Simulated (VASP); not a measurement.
Here is the system:

```
CELL_PARAMETERS angstrom
     10.93707     0.00000     0.00000
      0.00000    10.93707     0.00000
      0.00000     0.00000    10.93707
ATOMIC_POSITIONS crystal
  Si 0.50000 0.00000 0.00000
  Si 0.62500 0.12500 0.12500
  Si 0.75000 0.25000 0.00000
  Si 0.87500 0.37500 0.12500
  Si 0.75000 0.00000 0.25000
  Si 0.87500 0.12500 0.37500
  Si 0.00000 0.00000 0.00000
  Si 0.12500 0.12500 0.12500
  Si 0.25000 0.25000 0.00000
  Si 0.37500 0.37500 0.12500
  Si 0.50000 0.50000 0.00000
  Si 0.62500 0.62500 0.12500
  Si 0.75000 0.75000 0.00000
  Si 0.87500 0.87500 0.12500
  Si 0.25000 0.00000 0.25000
  Si 0.37500 0.12500 0.37500
  Si 0.50000 0.25000 0.25000
  Si 0.62543 0.37930 0.37866
  Si 0.75000 0.50000 0.25000
  Si 0.87500 0.62500 0.37500
  Si 0.50000 0.00000 0.50000
  Si 0.62500 0.12500 0.62500
  Si 0.75000 0.25000 0.50000
  Si 0.87500 0.37500 0.62500
  Si 0.75000 0.00000 0.75000
  Si 0.87500 0.12500 0.87500
  Si 0.00000 0.50000 0.00000
  Si 0.12500 0.62500 0.12500
  Si 0.25000 0.75000 0.00000
  Si 0.37500 0.87500 0.12500
  Si 0.00000 0.25000 0.25000
  Si 0.12500 0.37500 0.37500
  Si 0.25000 0.50000 0.25000
  Si 0.37597 0.62676 0.37537
  Si 0.50000 0.75000 0.25000
  Si 0.62500 0.87500 0.37500
  Si 0.00000 0.00000 0.50000
  Si 0.12500 0.12500 0.62500
  Si 0.25000 0.25000 0.50000
  Si 0.37612 0.37931 0.62652
  Si 0.62281 0.62123 0.62660
  Si 0.75000 0.75000 0.50000
  Si 0.87500 0.87500 0.62500
  Si 0.25000 0.00000 0.75000
  Si 0.37500 0.12500 0.87500
  Si 0.50000 0.25000 0.75000
  Si 0.62500 0.37500 0.87500
  Si 0.75000 0.50000 0.75000
  Si 0.87500 0.62500 0.87500
  Si 0.00000 0.75000 0.25000
  Si 0.12500 0.87500 0.37500
  Si 0.00000 0.50000 0.50000
  Si 0.12500 0.62500 0.62500
  Si 0.25000 0.75000 0.50000
  Si 0.37500 0.87500 0.62500
  Si 0.00000 0.25000 0.75000
  Si 0.12500 0.37500 0.87500
  Si 0.25000 0.50000 0.75000
  Si 0.37500 0.62500 0.87500
  Si 0.50000 0.75000 0.75000
  Si 0.62500 0.87500 0.87500
  Si 0.00000 0.75000 0.75000
  Si 0.12500 0.87500 0.87500
  Bi 0.49951 0.49746 0.50355
```
Cell charge -2.

These are PBE GGA, VASP's PBE PAW potentials (set 64) (plane waves; VASP) values and carry that method's errors. Settings: PREC = Normal, LREAL = Auto, ISYM = 0, NELECT = 259.0, EDIFF = 1E-5, 400 eV cut-off, 1×1×1 Γ-centred mesh, Gaussian smearing of 0.050 eV, potentials Si Bi. Starting moments (MAGMOM): 64*0.0156. The cell's moment is fixed (NUPDOWN = 1).

The cell is charged, with a uniform compensating background. The supercell is sampled at Γ alone, which is coarse: total energies, pressure and levels can be off, energies of defects by several tenths of an eV.

**Question.** The ions are relaxed. Give the cell that the relaxation ends in.

**Answer.** 
```
CELL_PARAMETERS angstrom
     10.93707     0.00000     0.00000
      0.00000    10.93707     0.00000
      0.00000     0.00000    10.93707
ATOMIC_POSITIONS crystal
  Si 0.49992 0.99993 0.00040
  Si 0.62553 0.12443 0.12470
  Si 0.75000 0.25021 0.00091
  Si 0.87559 0.37447 0.12458
  Si 0.75003 0.00027 0.25001
  Si 0.87569 0.12446 0.37442
  Si 0.99997 0.99968 0.00018
  Si 0.12586 0.12584 0.12582
  Si 0.25021 0.25040 0.99974
  Si 0.37441 0.37433 0.12555
  Si 0.49990 0.49966 0.00028
  Si 0.62571 0.62572 0.12519
  Si 0.74999 0.75024 0.99958
  Si 0.87423 0.87421 0.12581
  Si 0.25016 0.99951 0.25002
  Si 0.37449 0.12563 0.37446
  Si 0.49976 0.24713 0.24674
  Si 0.64234 0.35862 0.35822
  Si 0.75367 0.50063 0.24639
  Si 0.87482 0.62582 0.37448
  Si 0.49991 0.99978 0.50022
  Si 0.62568 0.12534 0.62563
  Si 0.75361 0.24682 0.50078
  Si 0.87488 0.37426 0.62577
  Si 0.74991 0.99928 0.74976
  Si 0.87420 0.12582 0.87416
  Si 0.99990 0.49974 0.00045
  Si 0.12440 0.62558 0.12457
  Si 0.24998 0.75036 0.00095
  Si 0.37438 0.87582 0.12457
  Si 0.99958 0.25038 0.24997
  Si 0.12545 0.37443 0.37435
  Si 0.24673 0.49938 0.24654
  Si 0.35830 0.64231 0.35808
  Si 0.50075 0.75393 0.24631
  Si 0.62576 0.87475 0.37451
  Si 0.99981 0.99972 0.50019
  Si 0.12437 0.12429 0.62550
  Si 0.24650 0.24682 0.49978
  Si 0.35652 0.35727 0.64378
  Si 0.64208 0.64199 0.64258
  Si 0.75333 0.75351 0.49985
  Si 0.87542 0.87558 0.62555
  Si 0.25014 0.00032 0.74980
  Si 0.37449 0.12440 0.87573
  Si 0.50064 0.24668 0.75360
  Si 0.62575 0.37423 0.87502
  Si 0.75373 0.49895 0.75367
  Si 0.87575 0.62557 0.87572
  Si 0.00059 0.75033 0.24995
  Si 0.12442 0.87586 0.37439
  Si 0.00000 0.49965 0.50016
  Si 0.12515 0.62585 0.62561
  Si 0.24651 0.75390 0.50073
  Si 0.37435 0.87477 0.62575
  Si 0.00066 0.25032 0.74982
  Si 0.12428 0.37454 0.87595
  Si 0.24602 0.50087 0.75395
  Si 0.37433 0.62589 0.87505
  Si 0.49939 0.75391 0.75360
  Si 0.62557 0.87584 0.87577
  Si 0.99937 0.75030 0.74975
  Si 0.12581 0.87420 0.87419
  Bi 0.49916 0.49936 0.50119
```
Cell charge -2. The cell ends with 1.00 μB, on the first 30 sites 0.00 0.00 0.00 0.00 0.00 0.00 0.00 0.00 0.00 0.00 0.00 0.00 0.00 0.00 0.00 0.01 0.00 0.00 0.00 0.01 0.00 0.00 0.00 0.00 0.00 0.01 0.00 0.00 0.00 0.00 μB.

**Question.** How much energy does the relaxation gain?

**Answer.** The energy (σ→0) changes by -47.7 meV/atom, in 10 ionic steps.

```
step  E(σ→0) (eV)  max force (eV/Å)  pressure (GPa)  volume (Å³)
----  -----------  ----------------  --------------  -----------
1       -321.8104             5.627            4.33      1308.29
2       -324.4378             1.591            3.93      1308.29
3       -324.5570             1.097            3.92      1308.29
4       -324.8056             0.247            3.85      1308.29
5       -324.8129             0.240            3.84      1308.29
6       -324.8484             0.107            3.83      1308.29
7       -324.8531             0.099            3.82      1308.29
8       -324.8612             0.044            3.83      1308.29
9       -324.8619             0.046            3.83      1308.29
10      -324.8642             0.026            3.83      1308.29
```

The cell is a supercell with a defect, built from Si (diamond): Bi_Si, charge -2. Bismuth on a silicon site is a donor, so the added electrons go into conduction-band states spread over the cell, not into a level bound at the defect. This is a formal charge state, not one to expect of the isolated defect.
